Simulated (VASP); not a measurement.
OSZICAR of a VASP run on Ga35MgN35:

OSZICAR:
```
...
RMM:   5    -0.418002610576E+03   -0.10498E-04   -0.20421E-04   766   0.288E-02    0.116E-02
RMM:   6    -0.418002611786E+03   -0.12096E-05   -0.40237E-05   529   0.129E-02
   8 F= -.41800261E+03 E0= -.41800261E+03  d E =-.894913E-02  mag=     1.0000
       N       E                     dE             d eps       ncg     rms          rms(c)
DAV:   1    -0.418002907265E+03   -0.29669E-03   -0.35144E-01   752   0.151E+00    0.102E-01
RMM:   2    -0.418003329917E+03   -0.42265E-03   -0.56677E-03   713   0.166E-01    0.455E-02
RMM:   3    -0.418003375352E+03   -0.45435E-04   -0.94777E-04   778   0.631E-02    0.336E-02
RMM:   4    -0.418003352904E+03    0.22448E-04   -0.15348E-04   716   0.271E-02    0.111E-02
RMM:   5    -0.418003354889E+03   -0.19844E-05   -0.38713E-05   521   0.129E-02
   9 F= -.41800335E+03 E0= -.41800335E+03  d E =-.969223E-02  mag=     1.0000
       N       E                     dE             d eps       ncg     rms          rms(c)
DAV:   1    -0.418004630862E+03   -0.12780E-02   -0.17567E+00   712   0.341E+00    0.228E-01
RMM:   2    -0.418007046323E+03   -0.24155E-02   -0.30271E-02   712   0.383E-01    0.994E-02
RMM:   3    -0.418007358487E+03   -0.31216E-03   -0.52300E-03   788   0.144E-01    0.767E-02
RMM:   4    -0.418007229136E+03    0.12935E-03   -0.78894E-04   716   0.630E-02    0.231E-02
RMM:   5    -0.418007235398E+03   -0.62626E-05   -0.19511E-04   781   0.290E-02    0.139E-02
RMM:   6    -0.418007234950E+03    0.44838E-06   -0.66121E-05   602   0.151E-02
  10 F= -.41800723E+03 E0= -.41800723E+03  d E =-.388006E-02  mag=     1.0000
       N       E                     dE             d eps       ncg     rms          rms(c)
DAV:   1    -0.418007236197E+03   -0.79852E-06   -0.58552E-04   816   0.621E-02    0.665E-03
RMM:   2    -0.418007236536E+03   -0.33878E-06   -0.14409E-05   426   0.841E-03    0.250E-03
RMM:   3    -0.418007236642E+03   -0.10625E-06   -0.17428E-06   424   0.297E-03    0.183E-03
RMM:   4    -0.418007236588E+03    0.54222E-07   -0.70243E-08   164   0.119E-03
  11 F= -.41800724E+03 E0= -.41800724E+03  d E =-.388170E-02  mag=     1.0000
       N       E                     dE             d eps       ncg     rms          rms(c)
DAV:   1    -0.418008023887E+03   -0.78725E-03   -0.48660E-01   716   0.180E+00    0.132E-01
RMM:   2    -0.418008667803E+03   -0.64392E-03   -0.88521E-03   713   0.210E-01    0.598E-02
RMM:   3    -0.418008722895E+03   -0.55093E-04   -0.14240E-03   777   0.776E-02    0.435E-02
RMM:   4    -0.418008682390E+03    0.40505E-04   -0.25203E-04   715   0.349E-02    0.134E-02
RMM:   5    -0.418008684533E+03   -0.21431E-05   -0.58824E-05   609   0.160E-02
  12 F= -.41800868E+03 E0= -.41800868E+03  d E =-.144795E-02  mag=     1.0000
       N       E                     dE             d eps       ncg     rms          rms(c)
DAV:   1    -0.418008714651E+03   -0.32261E-04   -0.11426E-02   816   0.276E-01    0.197E-02
RMM:   2    -0.418008726282E+03   -0.11631E-04   -0.18339E-04   712   0.300E-02    0.829E-03
RMM:   3    -0.418008726665E+03   -0.38257E-06   -0.26080E-05   490   0.110E-02    0.557E-03
RMM:   4    -0.418008726048E+03    0.61629E-06   -0.45461E-06   424   0.464E-03
  13 F= -.41800873E+03 E0= -.41800873E+03  d E =-.148946E-02  mag=     1.0000
       N       E                     dE             d eps       ncg     rms          rms(c)
DAV:   1    -0.418009330948E+03   -0.60428E-03   -0.36300E-01   716   0.155E+00    0.105E-01
RMM:   2    -0.418009783107E+03   -0.45216E-03   -0.60137E-03   713   0.171E-01    0.455E-02
RMM:   3    -0.418009828104E+03   -0.44997E-04   -0.97877E-04   774   0.646E-02    0.340E-02
RMM:   4    -0.418009802403E+03    0.25701E-04   -0.16039E-04   717   0.281E-02    0.109E-02
RMM:   5    -0.418009804128E+03   -0.17250E-05   -0.39689E-05   515   0.133E-02
  14 F= -.41800980E+03 E0= -.41800980E+03  d E =-.107808E-02  mag=     1.0000
       N       E                     dE             d eps       ncg     rms          rms(c)
DAV:   1    -0.418009805415E+03   -0.30122E-05   -0.18531E-03   848   0.111E-01    0.899E-03
RMM:   2    -0.418009808986E+03   -0.35710E-05   -0.40868E-05   517   0.143E-02    0.467E-03
RMM:   3    -0.418009809407E+03   -0.42121E-06   -0.63738E-06   415   0.561E-03    0.346E-03
RMM:   4    -0.418009809355E+03    0.52178E-07   -0.13726E-06   306   0.257E-03
  15 F= -.41800981E+03 E0= -.41800981E+03  d E =-.108331E-02  mag=     1.0000
       N       E                     dE             d eps       ncg     rms          rms(c)
DAV:   1    -0.418010076833E+03   -0.26743E-03   -0.12513E-01   720   0.916E-01    0.663E-02
RMM:   2    -0.418010238587E+03   -0.16175E-03   -0.22113E-03   713   0.107E-01    0.309E-02
RMM:   3    -0.418010259142E+03   -0.20555E-04   -0.39533E-04   791   0.404E-02    0.226E-02
RMM:   4    -0.418010249241E+03    0.99008E-05   -0.60684E-05   678   0.176E-02
  16 F= -.41801025E+03 E0= -.41801025E+03  d E =-.439886E-03  mag=     1.0000
       N       E                     dE             d eps       ncg     rms          rms(c)
DAV:   1    -0.418010264737E+03   -0.55954E-05   -0.33711E-03   816   0.151E-01    0.106E-02
RMM:   2    -0.418010268346E+03   -0.36088E-05   -0.55602E-05   548   0.167E-02    0.484E-03
RMM:   3    -0.418010268347E+03   -0.86402E-09   -0.69257E-06   413   0.601E-03    0.288E-03
RMM:   4    -0.418010268125E+03    0.22223E-06   -0.12697E-06   343   0.259E-03
  17 F= -.41801027E+03 E0= -.41801027E+03  d E =-.458769E-03  mag=     1.0000
       N       E                     dE             d eps       ncg     rms          rms(c)
DAV:   1    -0.418010309629E+03   -0.41282E-04   -0.12174E-01   720   0.905E-01    0.635E-02
RMM:   2    -0.418010463438E+03   -0.15381E-03   -0.20757E-03   713   0.103E-01    0.287E-02
RMM:   3    -0.418010480257E+03   -0.16818E-04   -0.35584E-04   785   0.391E-02    0.207E-02
RMM:   4    -0.418010470807E+03    0.94492E-05   -0.54315E-05   661   0.166E-02
  18 F= -.41801047E+03 E0= -.41801047E+03  d E =-.202683E-03  mag=     1.0000
       N       E                     dE             d eps       ncg     rms          rms(c)
DAV:   1    -0.418010502896E+03   -0.22639E-04   -0.12419E-02   752   0.289E-01    0.196E-02
RMM:   2    -0.418010517578E+03   -0.14683E-04   -0.20400E-04   712   0.321E-02    0.876E-03
RMM:   3    -0.418010518177E+03   -0.59871E-06   -0.28284E-05   503   0.117E-02    0.578E-03
RMM:   4    -0.418010517377E+03    0.80008E-06   -0.52866E-06   418   0.518E-03
  19 F= -.41801052E+03 E0= -.41801052E+03  d E =-.249252E-03  mag=     1.0000
       N       E                     dE             d eps       ncg     rms          rms(c)
DAV:   1    -0.418010527931E+03   -0.97541E-05   -0.98768E-02   720   0.815E-01    0.556E-02
RMM:   2    -0.418010662145E+03   -0.13421E-03   -0.16799E-03   712   0.922E-02    0.244E-02
RMM:   3    -0.418010679267E+03   -0.17122E-04   -0.28911E-04   786   0.349E-02    0.180E-02
RMM:   4    -0.418010672377E+03    0.68901E-05   -0.39522E-05   533   0.146E-02
  20 F= -.41801067E+03 E0= -.41801067E+03  d E =-.155000E-03  mag=     1.0000
       N       E                     dE             d eps       ncg     rms          rms(c)
DAV:   1    -0.418010684348E+03   -0.50803E-05   -0.53685E-03   720   0.190E-01    0.125E-02
RMM:   2    -0.418010691336E+03   -0.69885E-05   -0.88731E-05   664   0.210E-02    0.538E-03
RMM:   3    -0.418010691774E+03   -0.43795E-06   -0.11461E-05   424   0.756E-03    0.371E-03
RMM:   4    -0.418010691508E+03    0.26558E-06   -0.21082E-06   409   0.318E-03
  21 F= -.41801069E+03 E0= -.41801069E+03  d E =-.174132E-03  mag=     1.0000
       N       E                     dE             d eps       ncg     rms          rms(c)
DAV:   1    -0.418010672930E+03    0.18844E-04   -0.67187E-02   720   0.673E-01    0.475E-02
RMM:   2    -0.418010768702E+03   -0.95772E-04   -0.12012E-03   712   0.783E-02    0.213E-02
RMM:   3    -0.418010780842E+03   -0.12140E-04   -0.20883E-04   773   0.294E-02    0.156E-02
RMM:   4    -0.418010775522E+03    0.53203E-05   -0.29181E-05   463   0.125E-02
  22 F= -.41801078E+03 E0= -.41801078E+03  d E =-.840133E-04  mag=     1.0000
       N       E                     dE             d eps       ncg     rms          rms(c)
DAV:   1    -0.418010786339E+03   -0.54966E-05   -0.99595E-03   720   0.259E-01    0.176E-02
RMM:   2    -0.418010800033E+03   -0.13694E-04   -0.17099E-04   712   0.294E-02    0.782E-03
RMM:   3    -0.418010801042E+03   -0.10099E-05   -0.23725E-05   476   0.107E-02    0.519E-03
RMM:   4    -0.418010800504E+03    0.53793E-06   -0.44606E-06   391   0.471E-03
  23 F= -.41801080E+03 E0= -.41801080E+03  d E =-.108996E-03  mag=     1.0000
       N       E                     dE             d eps       ncg     rms          rms(c)
DAV:   1    -0.418010816142E+03   -0.15099E-04   -0.33946E-02   720   0.479E-01    0.356E-02
RMM:   2    -0.418010867453E+03   -0.51311E-04   -0.63283E-04   713   0.564E-02    0.158E-02
RMM:   3    -0.418010872671E+03   -0.52181E-05   -0.98764E-05   640   0.208E-02    0.110E-02
RMM:   4    -0.418010870207E+03    0.24637E-05   -0.15864E-05   429   0.906E-03
  24 F= -.41801087E+03 E0= -.41801087E+03  d E =-.697027E-04  mag=     1.0000
       N       E                     dE             d eps       ncg     rms          rms(c)
DAV:   1    -0.418010883785E+03   -0.11114E-04   -0.36625E-03   752   0.157E-01    0.113E-02
RMM:   2    -0.418010888980E+03   -0.51954E-05   -0.65186E-05   587   0.180E-02    0.495E-03
RMM:   3    -0.418010889228E+03   -0.24776E-06   -0.81338E-06   384   0.647E-03    0.323E-03
RMM:   4    -0.418010888987E+03    0.24069E-06   -0.14983E-06   329   0.279E-03
  25 F= -.41801089E+03 E0= -.41801089E+03  d E =-.884830E-04  mag=     1.0000
```

Problem. Which electronic solver shows in the log?

Solution. Each ionic step shown in full opens with blocked Davidson (DAV) and goes on with RMM-DIIS (RMM). The INCAR had ALGO = Fast.

Problem. How was spin treated?

Solution. Collinear spin (ISPIN = 2): the summary line carries one mag value, 1.00 μB in the cell.

Problem. Can the final energy be trusted as converged?

Solution. The calculation finished and met its thresholds. It stopped with EDIFF = 1E-5, NELM = 100, NSW = 70 and EDIFFG = -0.03 after 25 ionic steps (PBE GGA, plane waves, VASP's PBE PAW potentials (set 64)).  The cell is charged, with a uniform compensating background. The supercell is sampled at Γ alone, which is coarse: total energies, pressure and levels can be off, energies of defects by several tenths of an eV.

The cell is a supercell with a defect, built from GaN (wurtzite): Mg_Ga-vac_N, charge -1. The total moment is imposed (NUPDOWN = 1), the smallest that an odd number of electrons (283) allows. It is spread thinly over the whole cell, so the extra electron sits in a delocalised state like the conduction band's, not bound at the defect.
